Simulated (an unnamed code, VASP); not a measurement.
# Na2Be: VASP beside the unnamed code

INCAR

```
SYSTEM = Na2Be
PREC = Accurate
ENCUT = 600
EDIFF = 1E-6
ISMEAR = 0
SIGMA = 0.1
LREAL = .FALSE.
LASPH = .TRUE.
NELM = 100
ALGO = Normal
ISIF = 3
LWAVE = .FALSE.
LCHARG = .FALSE.
GGA = PE
IBRION = 2
NSW = 90
EDIFFG = -0.04
```

Contents of KPOINTS:

```
Automatic mesh
0
G
  6 6 6
  0 0 0
```

POSCAR

```
Na2Be
1.0
    4.2074010116      0.0000000000      0.0000000000
   -2.1037005059      3.6437161600      0.0000000000
    0.0000000000      0.0000000000      2.9593352481
Na Be
2 1
Direct
    0.3333333333      0.6666666667      0.5000000000
    0.6666666667      0.3333333333      0.5000000000
    0.0000000000      0.0000000000      0.0000000000
```

Input for the unnamed code:

```yaml
crystal:
  lattice:
    - [4.2074010116, 0.0, 0.0]
    - [-2.1037005059, 3.64371616, 0.0]
    - [0.0, 0.0, 2.9593352481]
  atoms:
    - { symbol: Na, position: [0.3333333333, 0.6666666667, 0.5] }
    - { symbol: Na, position: [0.6666666667, 0.3333333333, 0.5] }
    - { symbol: Be, position: [0.0, 0.0, 0.0] }
basis:
  ecutwfc: 420
kpoints:
  mp_grid: { grid: [6, 6, 6] }
hamiltonian:
  xc: pbe
scf:
  occupations: { method: gaussian, width: 0.1 }
  lower_state_search: "off"
output:
  forces: true
  stress: true
  eigenvalues: true
relax:
  adjacent_minimum: "off"
  f_tol: 0.04
  max_steps: 70
  cell: { stress_tol: 0.4 }
```

Alike in both runs: task relaxation of cell and atoms; functional PBE; k mesh 6 × 6 × 6; occupations gaussian, width 0.1 eV; no spin polarisation.

```csv
,VASP,unnamed code
version,VASP 6.6.1,unnamed code
potentials or method,"VASP PAW PBE potentials, release 64 (Na_pv, Be)","scalar-relativistic, plane waves, PAW"
plane-wave cutoff (eV),600,420
valence electrons in the cell,16,20
```

The unnamed code gave:

```
gap on the k mesh at the Fermi level, each at its own relaxed structure (eV) : none
relaxed volume (Å³/atom)                                                     : 22.14
relaxed cell length with the largest relative difference (Å)                 : 3.006
energy change over the relaxation (meV/atom)                                 : -333
```

Problem. What did VASP give for the same quantities?

Solution. gap on the k mesh at the Fermi level, each at its own relaxed structure (eV): none; relaxed volume (Å³/atom): 22.25; relaxed cell length with the largest relative difference (Å): 3.014; energy change over the relaxation (meV/atom): -334.

A gap of «none» marks a metal or a gap that the smearing closes. The two sets of potentials don't hold the same shells in valence.

Caveats: the volume moved by over 15 % (VASP).

How long it took:

- unnamed code: 13 s of wall time on 1 thread of an Arm Neoverse V1, started by `dft run input.yaml --threads 1 --pin off --max-ram 2560MiB --backend cpu --events-out ev --progress --plain --runs-dir out`.

Each time is that of a single run on a host shared with other jobs, which can slow it. The unnamed code's time covers its whole relaxation, of 9 steps. The unnamed code was a development build.
